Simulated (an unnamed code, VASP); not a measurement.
# Cross-check of CrGe2N4 (CrGe2N4 monolayer) between VASP and the unnamed code, part 2 of 2

Wanted: the spread between two codes on one cell, functional and k mesh.

VASP 6.6.1 and the unnamed code.

So far: Set-up; the unnamed code: band structure, PBE with D3(BJ).

## 3. VASP: band structure, PBE with D3(BJ)

Level of this step: PBE with D3(BJ), spin-polarised from a ferromagnetic start (one magnetic atom a cell); plane waves and PAW (N, Ge, Cr) (VASP).

The same cell, functional, mesh and smearing now go to VASP, with its own data sets and cutoff.

Lines of VASP's logs that name or quote its potential files are left out.

INCAR reads:

```
SYSTEM = CrGe2N4
PREC = Normal
ENCUT = 520
EDIFF = 1E-06
NELM = 120
ISMEAR = -1
SIGMA = 0.05
LREAL = .FALSE.
ALGO = Fast
GGA = PE
IVDW = 12
NBANDS = 38
ISPIN = 2
MAGMOM = 0 0 0 0 0 0 3
LMAXMIX = 4
LORBIT = 11
LWAVE = .FALSE.
LCHARG = .TRUE.
IDIPOL = 3
LDIPOL = .TRUE.
DIPOL = 0.5 0.5 0.5
LVHAR = .TRUE.
LVACPOTAV = .TRUE.
LELF = .TRUE.
NEDOS = 1500
```

POSCAR reads:

```
CrGe2N4
1.0
    2.9578816969      0.0000000000      0.0000000000
   -1.4789408485      2.5616006909      0.0000000000
    0.0000000000      0.0000000000     24.8555282501
N Ge Cr
4 2 1
Direct
    0.0000000000      0.0000000000      0.3506187778
    0.3333333333      0.6666666667      0.4549913073
    0.3333333333      0.6666666667      0.5450086927
    0.0000000000      0.0000000000      0.6493812222
    0.3333333333      0.6666666667      0.3786775377
    0.3333333333      0.6666666667      0.6213224623
    0.0000000000      0.0000000000      0.5000000000
```

KPOINTS reads:

```
Automatic mesh
0
Gamma
12 12 1
0 0 0
```

KPOINTS_OPT reads:

```
Line mode
14
Line-mode
Reciprocal
  0.00000000   0.00000000   0.00000000 GAMMA
  0.50000000   0.00000000   0.00000000 M

  0.50000000   0.00000000   0.00000000 M
  0.33333333   0.33333333   0.00000000 K

  0.33333333   0.33333333   0.00000000 K
  0.00000000   0.00000000   0.00000000 GAMMA
```

Potentials, in the order of the species: N, Ge and Cr (PBE family, release 64).

Run with:

```bash
mpirun -np 2 vasp_std
```

Numbers of over 12 decimals in the logs are rounded to 6 here.

Output:

```text
[banner, memory and clock lines left out]
running    2 mpi-ranks, on    1 nodes
 distrk:  each k-point on    2 cores,    1 groups
 distr:  one band on    1 cores,    2 groups

 POSCAR found type information on POSCAR N GeCr
 POSCAR found :  3 types and       7 ions
 LDA part: xc-table for (Slater+PW92), standard interpolation
 POSCAR, INCAR and KPOINTS ok, starting setup
 FFT: planning ... GRIDC
 FFT: planning ... GRID_SOFT
 FFT: planning ... GRID
 WAVECAR not read
 entering main loop
       N       E                     dE             d eps       ncg     rms          rms(c)
DAV:   1     0.278048392938E+03    0.27805E+03   -0.12620E+04  2888   0.743E+02
DAV:   2    -0.177575151731E+02   -0.29581E+03   -0.25865E+03  3240   0.198E+02
DAV:   3    -0.617506033949E+02   -0.43993E+02   -0.42470E+02  3880   0.886E+01
DAV:   4    -0.635125987007E+02   -0.17620E+01   -0.17436E+01  3544   0.224E+01
DAV:   5    -0.635643158980E+02   -0.51717E-01   -0.51688E-01  3604   0.347E+00    0.305E+01
RMM:   6    -0.742540296500E+02   -0.10690E+02   -0.68259E+01  3849   0.524E+01    0.739E+01
RMM:   7    -0.538198733928E+02    0.20434E+02   -0.70790E+00  3224   0.176E+01    0.167E+01
RMM:   8    -0.519771566974E+02    0.18427E+01   -0.33418E+00  3284   0.899E+00    0.104E+01
RMM:   9    -0.510769093691E+02    0.90025E+00   -0.42202E-01  3430   0.380E+00    0.448E+00
RMM:  10    -0.505916771735E+02    0.48523E+00   -0.46031E-01  3709   0.303E+00    0.322E+00
RMM:  11    -0.504924350113E+02    0.99242E-01   -0.13649E-01  3640   0.162E+00    0.239E+00
RMM:  12    -0.506757734082E+02   -0.18334E+00   -0.46671E-02  3734   0.944E-01    0.194E+00
RMM:  13    -0.510163878690E+02   -0.34061E+00   -0.71665E-02  3765   0.956E-01    0.119E+00
RMM:  14    -0.513427943096E+02   -0.32641E+00   -0.12623E-01  3967   0.112E+00    0.585E-01
[...]
RMM:  26    -0.517519077138E+02   -0.31370E-03   -0.50780E-06  3463   0.696E-03    0.250E-03
RMM:  27    -0.517520393759E+02   -0.13166E-03   -0.13092E-06  3273   0.415E-03    0.209E-03
RMM:  28    -0.517521082528E+02   -0.68877E-04   -0.33034E-07  3114   0.276E-03    0.122E-03
RMM:  29    -0.517521464056E+02   -0.38153E-04   -0.14576E-07  2892   0.183E-03    0.110E-03
RMM:  30    -0.517521728709E+02   -0.26465E-04   -0.99167E-08  2816   0.136E-03    0.983E-04
RMM:  31    -0.517521859034E+02   -0.13033E-04   -0.70796E-08  2818   0.121E-03    0.940E-04
RMM:  32    -0.517521883861E+02   -0.24827E-05   -0.19791E-08  2423   0.853E-04    0.891E-04
RMM:  33    -0.517521893370E+02   -0.95083E-06   -0.77132E-09  2242   0.646E-04
|                                                                             |
|           W    W    AA    RRRRR   N    N  II  N    N   GGGG   !!!           |
|           W    W   A  A   R    R  NN   N  II  NN   N  G    G  !!!           |
|           W    W  A    A  R    R  N N  N  II  N N  N  G       !!!           |
|           W WW W  AAAAAA  RRRRR   N  N N  II  N  N N  G  GGG   !            |
|           WW  WW  A    A  R   R   N   NN  II  N   NN  G    G                |
|           W    W  A    A  R    R  N    N  II  N    N   GGGG   !!!           |
|                                                                             |
|     Did not find any points to average over, which means that no vacuum     |
|     field-free region was found. Please increase the size of  your cell     |
|     in the dimension of the dipole correction to obtain accurate            |
|     workfunction values.                                                    |
|                                                                             |

   1 F= -.53232150E+02 E0= -.53230638E+02  d E =-.302519E-02  mag=     0.0000
 Start KPOINTS_OPT (optional k-point list driver)
k-point batch [1-19\42]
       N       E                     dE             ncg
DAV:   1     0.368526605898E+03   -0.14917E+05     2888
DAV:   2    -0.454732446441E+04   -0.49159E+04     3392
DAV:   3    -0.522676121599E+04   -0.67944E+03     3828
DAV:   4    -0.525091260560E+04   -0.24151E+02     3608
DAV:   5    -0.525150198398E+04   -0.58938E+00     3696
DAV:   6    -0.525152168223E+04   -0.19698E-01     3728
DAV:   7    -0.525152237727E+04   -0.69505E-03     3814
DAV:   8    -0.525152240891E+04   -0.31634E-04     3594
DAV:   9    -0.525152241040E+04   -0.14970E-05     2818
DAV:  10    -0.525152241050E+04   -0.93659E-07     2206
[...]
k-point batch [39-42\42]
       N       E                     dE             ncg
DAV:   1     0.174330965146E+05   -0.12264E+03      616
DAV:   2     0.164475843085E+05   -0.98551E+03      696
DAV:   3     0.162889834470E+05   -0.15860E+03      760
DAV:   4     0.162828748895E+05   -0.61086E+01      688
DAV:   5     0.162827351130E+05   -0.13978E+00      740
DAV:   6     0.162827308013E+05   -0.43117E-02      734
DAV:   7     0.162827306368E+05   -0.16442E-03      790
DAV:   8     0.162827306290E+05   -0.78870E-05      678
DAV:   9     0.162827306286E+05   -0.38826E-06      552
```

Parts of OUTCAR (step 3):

```text
ion  position               nearest neighbor table
   1  0.000  0.000  0.351-   5 1.84   5 1.84   5 1.84
   2  0.333  0.667  0.455-   5 1.90   7 2.04   7 2.04   7 2.04
   3  0.333  0.667  0.545-   6 1.90   7 2.04   7 2.04   7 2.04
   4  0.000  0.000  0.649-   6 1.84   6 1.84   6 1.84
   5  0.333  0.667  0.379-   1 1.84   1 1.84   1 1.84   2 1.90
   6  0.333  0.667  0.621-   4 1.84   4 1.84   4 1.84   3 1.90
   7  0.000  0.000  0.500-   2 2.04   3 2.04   2 2.04   3 2.04   2 2.04   3 2.04

  LATTYP: Found a hexagonal cell.
 ALAT       =     2.9578816969
 C/A-ratio  =     8.4031515784

 Subroutine GETGRP returns: Found 12 space group operations
 (whereof 12 operations were pure point group operations)

The static configuration has the point symmetry D_3h.

 Found     19 irreducible k-points:

   k-points           NKPTS =     19   k-points in BZ     NKDIM =     19   number of bands    NBANDS=     38

   dimension x,y,z NGX =    16 NGY =   16 NGZ =  140
   dimension x,y,z NGXF=    32 NGYF=   32 NGZF=  280

   ENCUT  =  520.0 eV  38.22 Ry    6.18 a.u.   5.50  5.50 46.21*2*pi/ulx,y,z

   NELECT =      34.0000    total number of electrons

 k-points in reciprocal lattice and weights: Automatic mesh
   0.00000000  0.00000000  0.00000000       0.007
   0.08333333  0.00000000  0.00000000       0.042
   0.16666667 -0.00000000  0.00000000       0.042
   0.25000000  0.00000000  0.00000000       0.042
   0.33333333  0.00000000  0.00000000       0.042
   0.41666667  0.00000000  0.00000000       0.042
   0.50000000  0.00000000  0.00000000       0.021
   0.08333333  0.08333333  0.00000000       0.042
   0.16666667  0.08333333  0.00000000       0.083
[...]
0.33333333  0.25000000  0.00000000       0.083
   0.33333333  0.33333333  0.00000000       0.014

 dipolmoment           0.000000      0.000000     -0.000000 electrons x Angstroem

 average (electrostatic) potential at core
       1 -70.1692       2 -70.2243       3 -70.2243       4 -70.1692       5 -38.3468
       6 -38.3468       7 -50.9329

 E-fermi :  -1.1338

 spin component 1
 k-point     1 :       0.0000    0.0000    0.0000
  band No.  band energies     occupation
    ...
     13      -3.6809      1.00000
     14      -3.3314      1.00000
     15      -3.3313      1.00000
     16      -2.6911      1.00000
     17      -1.2511      0.91256
     18       0.6280      0.00000
     19       0.6281      0.00000
     20       0.9194      0.00000
     21       0.9195      0.00000
     22       1.0931      0.00000
    ...

 k-point     2 :       0.0833    0.0000    0.0000
  band No.  band energies     occupation
    ...
     13      -3.8205      1.00000
     14      -3.5437      1.00000
     15      -3.4374      1.00000
     16      -2.5594      1.00000
     17      -1.2531      0.91573
     18       0.4440      0.00000
     19       0.5866      0.00000
     20       0.7400      0.00000
     21       0.8306      0.00000
     22       1.6377      0.00000
    ...

 k-point     3 :       0.1667   -0.0000    0.0000
  band No.  band energies     occupation
    ...
     13      -4.1219      1.00000
     14      -3.8427      1.00000
     15      -3.7072      1.00000
     16      -2.6014      1.00000
     17      -1.4933      0.99925
     18       0.2867      0.00000
     19       0.3306      0.00000
     20       0.5872      0.00000
     21       1.0112      0.00000
     22       2.3132      0.00000
    ...

 k-point     4 :       0.2500    0.0000    0.0000
  band No.  band energies     occupation
    ...
     13      -4.1839      1.00000
     14      -4.1372      1.00000
     15      -4.0361      1.00000
     16      -2.8712      1.00000
     17      -1.8707      1.00000
     18       0.1439      0.00000
     19       0.2505      0.00000
     20       0.3872      0.00000
     21       1.3208      0.00000
     22       2.6260      0.00000
    ...

 k-point     5 :       0.3333    0.0000    0.0000
  band No.  band energies     occupation
    ...
     13      -4.3294      1.00000
     14      -4.0664      1.00000
     15      -3.8545      1.00000
     16      -3.1909      1.00000
     17      -2.0951      1.00000
     18      -0.0999      0.00000
     19      -0.0744      0.00000
     20       0.6320      0.00000
     21       1.5794      0.00000
     22       2.3775      0.00000
    ...

 k-point     6 :       0.4167    0.0000    0.0000
  band No.  band energies     occupation
    ...
     13      -4.4691      1.00000
     14      -3.8613      1.00000
     15      -3.5854      1.00000
     16      -3.4705      1.00000
     17      -2.1254      1.00000
     18      -0.3760      0.00000
     19      -0.3175      0.00000
     20       0.8591      0.00000
     21       1.7437      0.00000
     22       1.9628      0.00000
    ...

 Edisp (eV)   -1.47996

  Total       0.02016     0.02016    -0.18065    -0.00000     0.00000     0.00000
  in kB       0.17147     0.17147    -1.53682    -0.00000     0.00000     0.00000
  external pressure =       -0.40 kB  Pullay stress =        0.00 kB

  energy-cutoff  :      520.00
  volume of cell :      188.33
      direct lattice vectors                 reciprocal lattice vectors
     2.957881697  0.000000000  0.000000000     0.338079782  0.195190453  0.000000000
    -1.478940848  2.561600691  0.000000000     0.000000000  0.390380907  0.000000000
     0.000000000  0.000000000 24.855528250     0.000000000  0.000000000  0.040232498

 POSITION                                       TOTAL-FORCE (eV/Angst)
 -----------------------------------------------------------------------------------
      0.00000      0.00000      8.71481         0.000000      0.000000      0.002717
     -0.00000      1.70773     11.30905        -0.000000     -0.000000      0.001411
     -0.00000      1.70773     13.54648        -0.000000      0.000000     -0.001411
      0.00000      0.00000     16.14071         0.000000      0.000000     -0.002717
     -0.00000      1.70773      9.41223         0.000000     -0.000000      0.016552
     -0.00000      1.70773     15.44330         0.000000     -0.000000     -0.016552
      0.00000      0.00000     12.42776         0.000000      0.000000      0.000000
 -----------------------------------------------------------------------------------
    total drift:                               -0.000002      0.000001     -0.000000

  FREE ENERGIE OF THE ION-ELECTRON SYSTEM (eV)
  ---------------------------------------------------
  free  energy   TOTEN  =       -53.2321503979 eV

  energy  without entropy=      -53.2291252120  energy(sigma->0) =      -53.23063780

 vacuum level on the upper side and lower side of the slab         4.722         4.722

 total charge
# of ion       s       p       d       tot
------------------------------------------
    1        1.264   2.512   0.000   3.776
    2        1.259   2.408   0.000   3.667
    3        1.259   2.408   0.000   3.667
    4        1.264   2.512   0.000   3.776
    5        1.030   1.371   0.325   2.726
    6        1.030   1.371   0.325   2.726
    7        0.434   0.737   4.354   5.524
--------------------------------------------------
tot          7.539  13.319   5.004  25.862

 magnetization (x)
# of ion       s       p       d       tot
------------------------------------------
    1        0.000   0.000   0.000   0.000
    2        0.000  -0.000   0.000   0.000
    3        0.000  -0.000   0.000   0.000
    4        0.000   0.000   0.000   0.000
    5       -0.000  -0.000   0.000   0.000
    6       -0.000  -0.000   0.000   0.000
    7       -0.000  -0.000   0.000   0.000
--------------------------------------------------
tot          0.000   0.000   0.000   0.000

[... 4 further parts left out ...]
```

The moments of VASP's start collapse, so its state is non-magnetic. With spin, VASP writes an ELF for each channel. The data sets Ge and Cr keep the semicore shell frozen, which is cheaper and a little less accurate.

## 4. Differences

Known differences besides the potentials themselves: the data sets hold 62 valence electrons in the unnamed code (default PAW (the set named soft_2) files) and 34 in VASP; the cutoff is 420 eV in the unnamed code and 520 eV in VASP (PREC = Normal); VASP leaves aspherical gradient terms in its spheres out (LASPH is not set), the unnamed code keeps them. Total energies have different zeros and are not compared.

At this near-relaxed geometry the largest component of a force difference is 412 meV/Å.

## 5. Summary of results

| Property | Result |
| --- | --- |
| r.m.s. force difference (band structure, PBE with D3(BJ)) | 157 meV/Å |

**Reading.** The r.m.s. force difference is 157 meV/Å (band structure, PBE with D3(BJ)), beyond the 12 meV/Å picked in this series as the mark of a large difference. What causes the difference of the band structure, PBE with D3(BJ) pair stays open here. 2 further runs of this series are not shown here. How closely two codes agree says nothing of how well the functional describes the real material.

[Lines on the potential files, build, host, timing and source positions are cut from VASP's logs without a mark.]

[Logs are printed without paths, hosts, clocks, repeated set-up lines and the standing remarks that a program may print on its own settings, such as how far it seeks lower states.]

[Hosts, paths, dates, database ids (printed as entryN), source tags and the programs' standing remarks are cut or masked in the printed files.]
